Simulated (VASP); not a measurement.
# Ge6Mo (Im-3m) in VASP: single point with PBE

Aim: the single point of Ge6Mo with PBE.

Everything below comes from runs of VASP 6.6.1. Logs are shortened: lines on timing, memory, paths and dates and some standing lists are left out, and cuts for length are marked.

## 1. The cell of the first run

Symmetry: Im-3m, No. 229, cubic system. Conventional cell: a = 7.171 Å, b = 7.171 Å, c = 7.171 Å, α = 90.00°, β = 90.00°, γ = 90.00°. Ge (site symmetry 4mm) is surrounded by 1 Ge at 2.29 Å and 1 Mo at 2.44 Å. Around Mo (site symmetry m-3m) lie 6 Ge at 2.44 Å.

The cell was built by a generator and needn't be a form met in nature.

## 2. Single point, PBE (species swapped into the RuF6 type (Im-3m, No. 229))

Input file INCAR:

```
SYSTEM = Ge6Mo
ALGO = Fast
EDIFF = 1E-6
ENCUT = 520
GGA = PE
ISIF = 2
ISMEAR = 0
LASPH = .TRUE.
LCHARG = .FALSE.
LREAL = .FALSE.
LWAVE = .FALSE.
NBANDS = 58
NELM = 100
PREC = Accurate
SIGMA = 0.1
```

Input file KPOINTS:

```
k-points
0
G
  8 8 8
  0 0 0
```

Input file POSCAR:

```
Ge6Mo
1.0
   -3.5852729846      3.5852729846      3.5852729846
    3.5852729846     -3.5852729846      3.5852729846
    3.5852729846      3.5852729846     -3.5852729846
Ge Mo
6 1
Direct
    0.0000000000      0.3400034200      0.3400034200
    0.0000000000      0.6599965800      0.6599965800
    0.3400034200      0.0000000000      0.3400034200
    0.6599965800      0.0000000000      0.6599965800
    0.3400034200      0.3400034200      0.0000000000
    0.6599965800      0.6599965800      0.0000000000
    0.0000000000      0.0000000000      0.0000000000
```

Potentials or basis: VASP PAW PBE potentials, release 64 (Ge_d, Mo_sv).

The run is started by

```
> cat potpaw_PBE.64/Ge_d/POTCAR potpaw_PBE.64/Mo_sv/POTCAR > POTCAR
> mpirun -np 1 vasp_std > vasp.out
```

OUTCAR:

```text
SYSTEM = Ge6Mo
   EDIFF = 1E-6
   ENCUT = 520
   GGA = PE
   ISIF = 2
   ISMEAR = 0
   LASPH = .TRUE.
   LREAL = .FALSE.
   NELM = 100
   PREC = Accurate

 ion  position               nearest neighbor table
   1  0.000  0.340  0.340-   2 2.29   7 2.44
   2  0.000  0.660  0.660-   1 2.29   7 2.44
   3  0.340  0.000  0.340-   4 2.29   7 2.44
   4  0.660  0.000  0.660-   3 2.29   7 2.44
   5  0.340  0.340  0.000-   6 2.29   7 2.44
   6  0.660  0.660  0.000-   5 2.29   7 2.44
   7  0.000  0.000  0.000-   1 2.44   2 2.44   3 2.44   4 2.44   5 2.44   6 2.44

  LATTYP: Found a body centered cubic cell.
 ALAT       =     7.1705459692

  Lattice vectors:

 A1 = (  -3.5852729846,   3.5852729846,   3.5852729846)
 A2 = (   3.5852729846,  -3.5852729846,   3.5852729846)
 A3 = (   3.5852729846,   3.5852729846,  -3.5852729846)

Analysis of symmetry for initial positions (statically):
=====================================================================
 Subroutine PRICEL returns:
 Original cell was already a primitive cell.

 Routine SETGRP: Setting up the symmetry group for a
 body centered cubic supercell.

 Subroutine GETGRP returns: Found 48 space group operations
 (whereof 48 operations were pure point group operations)
 out of a pool of 48 trial point group operations.

The static configuration has the point symmetry O_h .

Analysis of symmetry for dynamics (positions and initial velocities):
=====================================================================
 Subroutine PRICEL returns:
 Original cell was already a primitive cell.

 Routine SETGRP: Setting up the symmetry group for a
 body centered cubic supercell.

 Subroutine GETGRP returns: Found 48 space group operations
 (whereof 48 operations were pure point group operations)
 out of a pool of 48 trial point group operations.

The dynamic configuration has the point symmetry O_h .

 Subroutine INISYM returns: Found 48 space group operations
 (whereof 48 operations are pure point group operations),
 and found     1 'primitive' translations

----------------------------------------------------------------------------------------

                                     Primitive cell

  volume of cell :     184.3430

  direct lattice vectors                    reciprocal lattice vectors
    -3.585272985  3.585272985  3.585272985     0.000000000  0.139459395  0.139459395
     3.585272985 -3.585272985  3.585272985     0.139459395  0.000000000  0.139459395
     3.585272985  3.585272985 -3.585272985     0.139459395  0.139459395  0.000000000

  length of vectors
     6.209874968  6.209874968  6.209874968     0.197225367  0.197225367  0.197225367

  position of ions in fractional coordinates (direct lattice)
     0.000000000  0.340003420  0.340003420
     0.000000000  0.659996580  0.659996580
     0.340003420  0.000000000  0.340003420
     0.659996580  0.000000000  0.659996580
     0.340003420  0.340003420  0.000000000
     0.659996580  0.659996580  0.000000000
     0.000000000  0.000000000  0.000000000

  ion indices of the primitive-cell ions
   primitive index   ion index
                 1           1
                 2           2
                 3           3
                 4           4
                 5           5
                 6           6
                 7           7

----------------------------------------------------------------------------------------

 KPOINTS: k-points

Automatic generation of k-mesh.
 Grid dimensions read from file:
 generate k-points for:    8    8    8

 Generating k-lattice:

  Cartesian coordinates                     Fractional coordinates (reciprocal lattice)
     0.000000000  0.017432424  0.017432424     0.125000000  0.000000000  0.000000000
     0.017432424  0.000000000  0.017432424     0.000000000  0.125000000  0.000000000
     0.017432424  0.017432424  0.000000000     0.000000000  0.000000000  0.125000000

  Length of vectors
     0.024653171  0.024653171  0.024653171

  Shift w.r.t. Gamma in fractional coordinates (k-lattice)
     0.000000000  0.000000000  0.000000000

 Subroutine IBZKPT returns following result:
 ===========================================

 Found     29 irreducible k-points:

 Following reciprocal coordinates:
            Coordinates               Weight
  0.000000  0.000000  0.000000      1.000000
  0.125000  0.000000  0.000000     12.000000
  0.250000  0.000000  0.000000     12.000000
  0.375000  0.000000  0.000000     12.000000
  0.500000  0.000000  0.000000      6.000000
  0.125000  0.125000  0.000000     24.000000
[... 16 lines left out ...]
 -0.250000  0.250000  0.250000      6.000000
 -0.375000  0.375000  0.250000     24.000000
 [... further k-points ...]
   k-points           NKPTS =     29   k-points in BZ     NKDIM =     29   number of bands    NBANDS=     58
   number of dos      NEDOS =    301   number of ions     NIONS =      7
   total plane-waves  NPLWV = 110592
   dimension x,y,z NGX =    48 NGY =   48 NGZ =   48
   dimension x,y,z NGXF=    96 NGYF=   96 NGZF=   96
   ions per type =               6   1
   NGX,Y,Z   is equivalent  to a cutoff of  12.85, 12.85, 12.85 a.u.
   NGXF,Y,Z  is equivalent  to a cutoff of  25.70, 25.70, 25.70 a.u.
 SYSTEM =  Ge6Mo
   PREC   = accura    normal or accurate (medium, high low for compatibility)
   ISTART =      0    job   : 0-new  1-cont  2-samecut
   ICHARG =      2    charge: 1-file 2-atom 10-const
   ISPIN  =      1    spin polarized calculation?
   LNONCOLLINEAR =      F non collinear calculations
   LSORBIT =      F    spin-orbit coupling
   LASPH  =      T    aspherical Exc in radial PAW
   ENCUT  =  520.0 eV  38.22 Ry    6.18 a.u.  11.55 11.55 11.55*2*pi/ulx,y,z
   NELM   =    100;   NELMIN=  2; NELMDL= -5     # of ELM steps
   EDIFF  = 0.1E-05   stopping-criterion for ELM
   LREAL  =      F    real-space projection
   EDIFFG = 0.1E-04   stopping-criterion for IOM
   NSW    =      0    number of steps for IOM
   IBRION =     -1    ionic relax: 0-MD 1-quasi-New 2-CG
   NFREE  =      0    steps in history (QN), initial steepest desc. (CG)
   ISIF   =      2    stress and relaxation
   ISYM   =      2    0-nonsym 1-usesym 2-fastsym
   POTIM  = 0.5000    time-step for ionic-motion
   TEBEG  =    0.0;   TEEND  =   0.0 temperature during run
   PSTRESS=    0.0 pullay stress
   NELECT =      98.0000    total number of electrons
   NUPDOWN=      -1.0000    fix difference up-down
   EMIN   =  10.00;   EMAX   =-10.00  energy-range for DOS
   EFERMI =   0.00;   METHOD = LEGACY
   ISMEAR =     0;   SIGMA  =   0.10  broadening in eV -4-tet -1-fermi 0-gaus
   EFERMI_NEDOS =   21; number of points for ismear=-14 and -15
   IALGO  =     68    algorithm
   IMIX   =      4    mixing-type and parameters
     AMIX     =   0.40;   BMIX     =  1.00
     AMIX_MAG =   1.60;   BMIX_MAG =  1.00
  volume/ion in A,a.u.               =      26.33       177.72
  Fermi-wavevector in a.u.,A,eV,Ry     =   1.326197  2.506148 23.929898  1.758798
  Thomas-Fermi vector in A             =   2.455601
   LORBIT       =      0    0 simple, 1 ext, 2 COOP (PROOUT), +10 PAW based schemes
   GGA     = PE    functional components
   LHFCALC =     F    Hartree Fock is set to
   AEXX    =    0.0000 exact exchange contribution
   IVDW    =     0    specifies the selected vdW correction
   LEPSILON=     F    determine dielectric tensor
   LRPA    =     F    only Hartree local field effects (RPA)
 non-spin polarized calculation
 RMM-DIIS sequential band-by-band and
 Gauss-broadening in eV      SIGMA  =   0.10
  energy-cutoff  :      520.00
  volume of cell :      184.34
 maximum number of plane-waves:      4989
 NGX is ok and might be reduce to    48
   NGX = 23   NGY = 23   NGZ = 23

 number of electron      98.0000010 magnetization

 Free energy of the ion-electron system (eV)
  ---------------------------------------------------
  ext. energy  EPLUGINS =         0.00000000
  ---------------------------------------------------
  free energy    TOTEN  =       -33.11335756 eV

  energy without entropy =      -33.09387781  energy(sigma->0) =      -33.10361769

 E-fermi :   3.9520     XC(G=0):  -9.4861

 val. band max:        3.8852114187   @ k =   0.2500   0.2500   0.0000
 cond. band min:       3.9686751594   @ k =  -0.2500   0.2500   0.2500
 fundamental gap:      0.0834637408
 Fermi energy:         3.9520073837

 k-point     1 :       0.0000    0.0000    0.0000
  band No.  band energies     occupation
      1     -56.8182      2.00000
      2     -31.0354      2.00000
      3     -31.0354      2.00000
      4     -31.0354      2.00000
      5     -21.1153      2.00000
      6     -21.1153      2.00000
[... 50 lines left out ...]
     57       8.6182      0.00000
     58       8.9868      0.00000

 k-point     2 :       0.1250    0.0000    0.0000
  band No.  band energies     occupation
      1     -56.8182      2.00000
      2     -31.0355      2.00000
      3     -31.0354      2.00000
      4     -31.0354      2.00000
      5     -21.1150      2.00000
      6     -21.1119      2.00000
[... 50 lines left out ...]
     57       8.3403      0.00000
     58       8.5001      0.00000

 k-point     3 :       0.2500    0.0000    0.0000
  band No.  band energies     occupation
      1     -56.8182      2.00000
      2     -31.0356      2.00000
      3     -31.0356      2.00000
      4     -31.0354      2.00000
      5     -21.1150      2.00000
      6     -21.1037      2.00000
[... 1216 lines left out ...]
      3     -31.0354      2.00000
      4     -31.0354      2.00000
      5     -21.1156      2.00000
      6     -21.1143      2.00000
[... 50 lines left out ...]
     57       7.3610      0.00000
     58       7.3725      0.00000

 k-point    24 :      -0.3750    0.3750    0.2500
  band No.  band energies     occupation
      1     -56.8182      2.00000
      2     -31.0357      2.00000
      3     -31.0355      2.00000
      4     -31.0354      2.00000
      5     -21.1151      2.00000
      6     -21.1116      2.00000
[... 50 lines left out ...]
     57       7.2789      0.00000
     58       7.7312      0.00000

 [... further k-points ...]
[... 5 lines left out ...]
  --------------------------------------------------------------------------------------
  -------------------------------------------------------------------------------------
  Total        0.0267948      0.0267948      0.0267948      0.0000000      0.0000000     -0.0000000
  in kB        0.2328814      0.2328814      0.2328814      0.0000000      0.0000000     -0.0000000
  external PRESSURE =       0.2328814 kB  Pullay stress =       0.0000000 kB

 VOLUME and BASIS-vectors are now :
 -----------------------------------------------------------------------------
  energy-cutoff  :      520.00
  volume of cell :      184.34
      direct lattice vectors                 reciprocal lattice vectors
    -3.585272985  3.585272985  3.585272985     0.000000000  0.139459395  0.139459395
     3.585272985 -3.585272985  3.585272985     0.139459395  0.000000000  0.139459395
     3.585272985  3.585272985 -3.585272985     0.139459395  0.139459395  0.000000000

 POSITION                                       TOTAL-FORCE (eV/Angst)
 -----------------------------------------------------------------------------------
      2.43801      0.00000      0.00000         0.016536     -0.000000      0.000000
      4.73254      0.00000      0.00000        -0.016536     -0.000000      0.000000
      0.00000      2.43801      0.00000         0.000000      0.016536      0.000000
      0.00000      4.73254      0.00000         0.000000     -0.016536      0.000000
      0.00000      0.00000      2.43801         0.000000      0.000000      0.016536
      0.00000      0.00000      4.73254         0.000000     -0.000000     -0.016536
      0.00000      0.00000      0.00000         0.000000     -0.000000      0.000000
 -----------------------------------------------------------------------------------
    total drift:                                0.000000      0.000000     -0.000000

  FREE ENERGIE OF THE ION-ELECTRON SYSTEM (eV)
  ---------------------------------------------------
  free  energy   TOTEN  =       -33.1133575632 eV

  energy  without entropy=      -33.0938778096  energy(sigma->0) =      -33.10361769
```

Wall time 3.8 min (1 thread of Intel Xeon Platinum 8559C (Emerald Rapids), shared host); peak memory 0.45 GiB.

What came out:

```yaml
Free_energy: -33.1134 eV
Pressure: 0.0 GPa
Largest_force: 0.017 eV/Å
Band_gap_on_the_k_mesh: none (metal or under the smearing width)
```

Forces on the atoms (eV/Å):
```
Ge   0.017  0.000  0.000
Ge  -0.017  0.000  0.000
Ge   0.000  0.017  0.000
Ge   0.000 -0.017  0.000
Ge   0.000  0.000  0.017
Ge   0.000  0.000 -0.017
Mo   0.000  0.000  0.000
```
